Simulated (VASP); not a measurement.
# ReTc (P4/mmm) in VASP: notebook

Runs on ReTc. Level: r2SCAN. Tasks: single point.

All numbers are computed with VASP 6.6.1; they aren't measurements. Logs are shortened: lines on timing, memory, paths and dates and some standing lists are left out, and cuts for length are marked.

## 1. The cell of the first run

Symmetry: P4/mmm, No. 123, tetragonal system. The conventional cell has a = 2.738 Å, b = 2.738 Å, c = 3.883 Å, α = 90.00°, β = 90.00°, γ = 90.00°. Tc (site symmetry 4/mmm) has 4 Tc at 2.74 Å and 8 Re at 2.74 Å within 3.6 Å. Within 3.6 Å of Re (site symmetry 4/mmm) lie 4 Re at 2.74 Å and 8 Tc at 2.74 Å.

## 2. Single point, r2SCAN

File POSCAR:

```
ReTc
1.0
    3.8827869032      0.0000000000      0.0000000000
    0.0000000000      3.8721901934      0.0000000000
    0.0000000000      0.0000000000      3.8721901934
Tc Re
2 2
Direct
    0.0000000000      0.0000000000      0.0000000000
    0.0000000000      0.5000000000      0.5000000000
    0.5000000000      0.0000000000      0.5000000000
    0.5000000000      0.5000000000      0.0000000000
```

File INCAR.step1:

```
SYSTEM = ReTc
ALGO     = Normal         ! electronic algorithm
EDIFF    = 1E-4           ! SCF threshold, eV
ENCUT    = 520            ! plane-wave cutoff, eV
GGA      = PE             ! functional
ISMEAR   = 0              ! smearing method
LASPH    = .TRUE.         ! aspherical terms in the spheres
LCHARG   = .FALSE.        ! write CHGCAR
LREAL    = .FALSE.        ! projectors in reciprocal space
LWAVE    = .TRUE.         ! write WAVECAR
NBANDS   = 28             ! bands
NELM     = 60             ! most SCF steps
PREC     = Accurate       ! precision mode
SIGMA    = 0.05           ! smearing width, eV
```

File INCAR.step2:

```
SYSTEM = ReTc
ALGO     = Normal         ! electronic algorithm
EDIFF    = 1E-6           ! SCF threshold, eV
ENCUT    = 520            ! plane-wave cutoff, eV
ISIF     = 2              ! what is computed and relaxed
ISMEAR   = 0              ! smearing method
ISTART   = 1            
LASPH    = .TRUE.         ! aspherical terms in the spheres
LCHARG   = .FALSE.        ! write CHGCAR
LMIXTAU  = .TRUE.       
LREAL    = .FALSE.        ! projectors in reciprocal space
LWAVE    = .FALSE.        ! write WAVECAR
METAGGA  = R2SCAN         ! meta-GGA
NBANDS   = 28             ! bands
NELM     = 60             ! most SCF steps
PREC     = Accurate       ! precision mode
SIGMA    = 0.05           ! smearing width, eV
```

File KPOINTS:

```
k-points
0
G
  5 5 5
  0 0 0
```

Potentials or basis: VASP PAW PBE potentials, release 64 (Tc_pv, Re).

Launch:

```bash
> cat potpaw_PBE.64/Tc_pv/POTCAR potpaw_PBE.64/Re/POTCAR > POTCAR
> cp INCAR.step1 INCAR
> mpirun -np 1 vasp_std > vasp.out
> cp INCAR.step2 INCAR
> mpirun -np 1 vasp_std > vasp.out
```

OUTCAR:

```text
SYSTEM = ReTc
   EDIFF = 1E-6
   ENCUT = 520
   ISIF = 2
   ISMEAR = 0
   ISTART = 1
   LASPH = .TRUE.
   LREAL = .FALSE.
   METAGGA = R2SCAN
   NELM = 60
   PREC = Accurate

 ion  position               nearest neighbor table
   1  0.000  0.000  0.000-   2 2.74   2 2.74   2 2.74   2 2.74   3 2.74   4 2.74   4 2.74   3 2.74
                             3 2.74   4 2.74   3 2.74   4 2.74
   2  0.000  0.500  0.500-   1 2.74   1 2.74   1 2.74   1 2.74   4 2.74   4 2.74   3 2.74   3 2.74
                             3 2.74   4 2.74   4 2.74   3 2.74
   3  0.500  0.000  0.500-   4 2.74   4 2.74   4 2.74   4 2.74   2 2.74   2 2.74   1 2.74   1 2.74
                             1 2.74   2 2.74   1 2.74   2 2.74
   4  0.500  0.500  0.000-   3 2.74   3 2.74   3 2.74   3 2.74   2 2.74   1 2.74   1 2.74   2 2.74
                             1 2.74   2 2.74   2 2.74   1 2.74

  LATTYP: Found a simple tetragonal cell.
 ALAT       =     3.8721901934
 C/A-ratio  =     1.0027366191

  Lattice vectors:

 A1 = (   0.0000000000,   3.8721901934,   0.0000000000)
 A2 = (   0.0000000000,   0.0000000000,   3.8721901934)
 A3 = (   3.8827869032,   0.0000000000,   0.0000000000)

Analysis of symmetry for initial positions (statically):
=====================================================================
 Subroutine PRICEL returns following result:

  LATTYP: Found a simple tetragonal cell.
 ALAT       =     2.7380519438
 C/A-ratio  =     1.4180837263

  Lattice vectors:

 A1 = (   0.0000000000,   1.9360950967,  -1.9360950967)
 A2 = (   0.0000000000,   1.9360950967,   1.9360950967)
 A3 = (   3.8827869032,   0.0000000000,   0.0000000000)

   2 primitive cells build up your supercell.

 Routine SETGRP: Setting up the symmetry group for a
 simple tetragonal supercell.

 Subroutine GETGRP returns: Found 16 space group operations
 (whereof 16 operations were pure point group operations)
 out of a pool of 16 trial point group operations.

The static configuration has the point symmetry D_4h.

Analysis of symmetry for dynamics (positions and initial velocities):
=====================================================================
 Subroutine PRICEL returns following result:

  LATTYP: Found a simple tetragonal cell.
 ALAT       =     2.7380519438
 C/A-ratio  =     1.4180837263

  Lattice vectors:

 A1 = (   0.0000000000,   1.9360950967,  -1.9360950967)
 A2 = (   0.0000000000,   1.9360950967,   1.9360950967)
 A3 = (   3.8827869032,   0.0000000000,   0.0000000000)

   2 primitive cells build up your supercell.

 Routine SETGRP: Setting up the symmetry group for a
 simple tetragonal supercell.

 Subroutine GETGRP returns: Found 16 space group operations
 (whereof 16 operations were pure point group operations)
 out of a pool of 16 trial point group operations.

The dynamic configuration has the point symmetry D_4h.

 Subroutine INISYM returns: Found 16 space group operations
 (whereof 16 operations are pure point group operations),
 and found     2 'primitive' translations

----------------------------------------------------------------------------------------

                                     Primitive cell

  volume of cell :      29.1090

  direct lattice vectors                    reciprocal lattice vectors
     0.000000000  1.936095097 -1.936095097     0.000000000  0.258251777 -0.258251777
     0.000000000  1.936095097  1.936095097     0.000000000  0.258251777  0.258251777
     3.882786903  0.000000000  0.000000000     0.257546969  0.000000000  0.000000000

  length of vectors
     2.738051944  2.738051944  3.882786903     0.365223166  0.365223166  0.257546969

  position of ions in fractional coordinates (direct lattice)
     0.000000000  0.000000000  0.000000000
     0.500000000  0.500000000  0.500000000

  ion indices of the primitive-cell ions
   primitive index   ion index
                 1           1
                 2           3

----------------------------------------------------------------------------------------

 KPOINTS: k-points

Automatic generation of k-mesh.
 Grid dimensions read from file:
 generate k-points for:    5    5    5

 Generating k-lattice:

  Cartesian coordinates                     Fractional coordinates (reciprocal lattice)
     0.051509394  0.000000000  0.000000000     0.200000000  0.000000000  0.000000000
     0.000000000  0.051650355  0.000000000     0.000000000  0.200000000  0.000000000
     0.000000000  0.000000000  0.051650355     0.000000000  0.000000000  0.200000000

  Length of vectors
     0.051509394  0.051650355  0.051650355

  Shift w.r.t. Gamma in fractional coordinates (k-lattice)
     0.000000000  0.000000000  0.000000000

 Subroutine IBZKPT returns following result:
 ===========================================

 Found     18 irreducible k-points:

 Following reciprocal coordinates:
            Coordinates               Weight
  0.000000  0.000000  0.000000      1.000000
  0.200000  0.000000  0.000000      2.000000
  0.400000  0.000000  0.000000      2.000000
  0.000000  0.200000  0.000000      4.000000
  0.200000  0.200000  0.000000      8.000000
  0.400000  0.200000  0.000000      8.000000
[... 10 lines left out ...]
  0.200000  0.400000  0.400000      8.000000
  0.400000  0.400000  0.400000      8.000000
   k-points           NKPTS =     18   k-points in BZ     NKDIM =     18   number of bands    NBANDS=     28
   number of dos      NEDOS =    301   number of ions     NIONS =      4
   total plane-waves  NPLWV =  27000
   dimension x,y,z NGX =    30 NGY =   30 NGZ =   30
   dimension x,y,z NGXF=    60 NGYF=   60 NGZF=   60
   ions per type =               2   2
   NGX,Y,Z   is equivalent  to a cutoff of  12.84, 12.88, 12.88 a.u.
   NGXF,Y,Z  is equivalent  to a cutoff of  25.69, 25.76, 25.76 a.u.
 SYSTEM =  ReTc
   PREC   = accura    normal or accurate (medium, high low for compatibility)
   ISTART =      1    job   : 0-new  1-cont  2-samecut
   ICHARG =      0    charge: 1-file 2-atom 10-const
   ISPIN  =      1    spin polarized calculation?
   LNONCOLLINEAR =      F non collinear calculations
   LSORBIT =      F    spin-orbit coupling
   LASPH  =      T    aspherical Exc in radial PAW
   ENCUT  =  520.0 eV  38.22 Ry    6.18 a.u.   7.22  7.20  7.20*2*pi/ulx,y,z
   NELM   =     60;   NELMIN=  2; NELMDL=  0     # of ELM steps
   EDIFF  = 0.1E-05   stopping-criterion for ELM
   LREAL  =      F    real-space projection
   EDIFFG = 0.1E-04   stopping-criterion for IOM
   NSW    =      0    number of steps for IOM
   IBRION =     -1    ionic relax: 0-MD 1-quasi-New 2-CG
   NFREE  =      0    steps in history (QN), initial steepest desc. (CG)
   ISIF   =      2    stress and relaxation
   ISYM   =      2    0-nonsym 1-usesym 2-fastsym
   POTIM  = 0.5000    time-step for ionic-motion
   TEBEG  =    0.0;   TEEND  =   0.0 temperature during run
   PSTRESS=    0.0 pullay stress
   NELECT =      40.0000    total number of electrons
   NUPDOWN=      -1.0000    fix difference up-down
   EMIN   =  10.00;   EMAX   =-10.00  energy-range for DOS
   EFERMI =   0.00;   METHOD = LEGACY
   ISMEAR =     0;   SIGMA  =   0.05  broadening in eV -4-tet -1-fermi 0-gaus
   EFERMI_NEDOS =   21; number of points for ismear=-14 and -15
   IALGO  =     38    algorithm
   IMIX   =      4    mixing-type and parameters
     AMIX     =   0.40;   BMIX     =  1.00
     AMIX_MAG =   1.60;   BMIX_MAG =  1.00
  volume/ion in A,a.u.               =      14.55        98.22
  Fermi-wavevector in a.u.,A,eV,Ry     =   1.444583  2.729866 28.392913  2.086820
  Thomas-Fermi vector in A             =   2.562862
   LORBIT       =      0    0 simple, 1 ext, 2 COOP (PROOUT), +10 PAW based schemes
   METAGGA = R2SCAN    functional components
   LHFCALC =     F    Hartree Fock is set to
   AEXX    =    0.0000 exact exchange contribution
   IVDW    =     0    specifies the selected vdW correction
   LEPSILON=     F    determine dielectric tensor
   LRPA    =     F    only Hartree local field effects (RPA)
 non-spin polarized calculation
 Gauss-broadening in eV      SIGMA  =   0.05
  energy-cutoff  :      520.00
  volume of cell :       58.22
 maximum number of plane-waves:      1586
 NGX is ok and might be reduce to    30
   NGX = 15   NGY = 15   NGZ = 15

 number of electron      39.9999995 magnetization

 Free energy of the ion-electron system (eV)
  ---------------------------------------------------
  ext. energy  EPLUGINS =         0.00000000
  ---------------------------------------------------
  free energy    TOTEN  =      -156.58375864 eV

  energy without entropy =     -156.57898175  energy(sigma->0) =     -156.58137020

 E-fermi :  10.2760     XC(G=0): -15.0484

 val. band max:       10.2676885957   @ k =   0.4000   0.4000   0.0000
 cond. band min:      10.3009092955   @ k =   0.4000   0.2000   0.2000
 fundamental gap:      0.0332206997
 Fermi energy:        10.2760298165

 k-point     1 :       0.0000    0.0000    0.0000
  band No.  band energies     occupation
      1     -30.2179      2.00000
      2     -30.2179      2.00000
      3     -29.9789      2.00000
      4     -29.8365      2.00000
      5     -29.5996      2.00000
      6     -29.5996      2.00000
[... 20 lines left out ...]
     27      14.3478      0.00000
     28      14.3778      0.00000

 k-point     2 :       0.2000    0.0000    0.0000
  band No.  band energies     occupation
      1     -30.2220      2.00000
      2     -30.2220      2.00000
      3     -29.9955      2.00000
      4     -29.8440      2.00000
      5     -29.6011      2.00000
      6     -29.6011      2.00000
[... 20 lines left out ...]
     27      13.7469      0.00000
     28      15.0688      0.00000

 k-point     3 :       0.4000    0.0000    0.0000
  band No.  band energies     occupation
      1     -30.2288      2.00000
      2     -30.2288      2.00000
      3     -30.0224      2.00000
      4     -29.8563      2.00000
      5     -29.6035      2.00000
      6     -29.6035      2.00000
[... 430 lines left out ...]
      3     -29.9288      2.00000
      4     -29.9145      2.00000
      5     -29.6067      2.00000
      6     -29.5452      2.00000
[... 20 lines left out ...]
     27      13.6864      0.00000
     28      15.1078      0.00000

 k-point    18 :       0.4000    0.4000    0.4000
  band No.  band energies     occupation
      1     -30.2970      2.00000
      2     -30.2397      2.00000
      3     -29.9286      2.00000
      4     -29.9129      2.00000
      5     -29.6066      2.00000
      6     -29.5446      2.00000
[... 20 lines left out ...]
     27      14.0312      0.00000
     28      14.7130      0.00000

------------------------ aborting loop because EDIFF is reached ----------------------------------------

  FORCE on cell =-STRESS in cart. coord.  units (eV):
  Direction    XX          YY          ZZ          XY          YZ          ZX
  --------------------------------------------------------------------------------------
  -------------------------------------------------------------------------------------
  Total        0.1579554      0.1010368      0.1010368     -0.0000000      0.0000000      0.0000000
  in kB        4.3469850      2.7805675      2.7805675     -0.0000000      0.0000000      0.0000000
  external PRESSURE =       3.3027067 kB  Pullay stress =       0.0000000 kB

 VOLUME and BASIS-vectors are now :
 -----------------------------------------------------------------------------
  energy-cutoff  :      520.00
  volume of cell :       58.22
      direct lattice vectors                 reciprocal lattice vectors
     3.882786903  0.000000000  0.000000000     0.257546969  0.000000000  0.000000000
     0.000000000  3.872190193  0.000000000     0.000000000  0.258251777  0.000000000
     0.000000000  0.000000000  3.872190193     0.000000000  0.000000000  0.258251777

 POSITION                                       TOTAL-FORCE (eV/Angst)
 -----------------------------------------------------------------------------------
      0.00000      0.00000      0.00000        -0.000000      0.000000     -0.000000
      0.00000      1.93610      1.93610        -0.000000      0.000000     -0.000000
      1.94139      0.00000      1.93610         0.000000     -0.000000      0.000000
      1.94139      1.93610      0.00000         0.000000     -0.000000      0.000000
 -----------------------------------------------------------------------------------
    total drift:                               -0.000000      0.000000     -0.000000

  FREE ENERGIE OF THE ION-ELECTRON SYSTEM (eV)
  ---------------------------------------------------
  free  energy   TOTEN  =      -156.5837586406 eV

  energy  without entropy=     -156.5789817532  energy(sigma->0) =     -156.58137020
```

Run time: 98 s. Hardware: 1 thread of AMD EPYC 7R13 (Zen 3), shared host; peak memory 0.16 GiB.

Results:

```
Free energy            : -156.5838 eV
Pressure               : 0.3 GPa
Band gap on the k mesh : zero (bands 20 and 21 overlap by 4.22 eV)
```

Caveat: the PAW data sets were made with another functional, which shifts forces and pressure a little; spin-orbit coupling is left out, which moves the levels of the heavy elements.

## 3. Single point, r2SCAN

POSCAR is that of step 2.

File INCAR.step1:

```
ALGO = Normal ; EDIFF = 1E-4
ENCUT = 520 ; GGA = PE
ISMEAR = 0 ; LASPH = T
LCHARG = F ; LREAL = F
LWAVE = T ; NBANDS = 28
NELM = 60 ; PREC = Accurate
SIGMA = 0.05
```

File INCAR.step2:

```
ALGO = Normal ; EDIFF = 1E-6
ENCUT = 520 ; ISIF = 2
ISMEAR = 0 ; ISTART = 1
LASPH = T ; LCHARG = F
LMIXTAU = T ; LREAL = F
LWAVE = F ; METAGGA = R2SCAN
NBANDS = 28 ; NELM = 60
PREC = Accurate ; SIGMA = 0.05
```

File KPOINTS:

```
k-points
0
Gamma
  5 5 5
```

Potentials or basis: VASP PAW PBE potentials, release 64 (Tc_pv, Re).

Launch:

```bash
> cat potpaw_PBE.64/Tc_pv/POTCAR potpaw_PBE.64/Re/POTCAR > POTCAR
> cp INCAR.step1 INCAR
> mpirun -np 1 vasp_std > vasp.out
> cp INCAR.step2 INCAR
> mpirun -np 1 vasp_std > vasp.out
```

It took 1.7 min on 1 thread of AMD EPYC 7R13 (Zen 3), shared host; peak memory 0.15 GiB.

The run converged. Its results:

| Quantity | Value |
| --- | --- |
| Free energy | -156.5838 eV |
| Pressure | 0.3 GPa |
| Band gap on the k mesh | zero (bands 20 and 21 overlap by 4.22 eV) |

Stress tensor (GPa, compression positive):
```
0.43 0.00 0.00
0.00 0.28 0.00
0.00 0.00 0.28
```

Levels at points of the mesh, in eV from the Fermi level:
```csv
k point,band 15,band 16,band 17,band 18,band 19,band 20,band 21,band 22,band 23,band 24
"(0.00, 0.00, 0.00)",-1.94,-1.94,1.13,1.13,3.16,3.37,3.43,3.43,3.47,3.58
```

Caveat: the PAW data sets were made with another functional, which shifts forces and pressure a little; spin-orbit coupling is left out, which moves the levels of the heavy elements.

The gap in the log of VASP goes by the Fermi energy; the results here count the filled bands.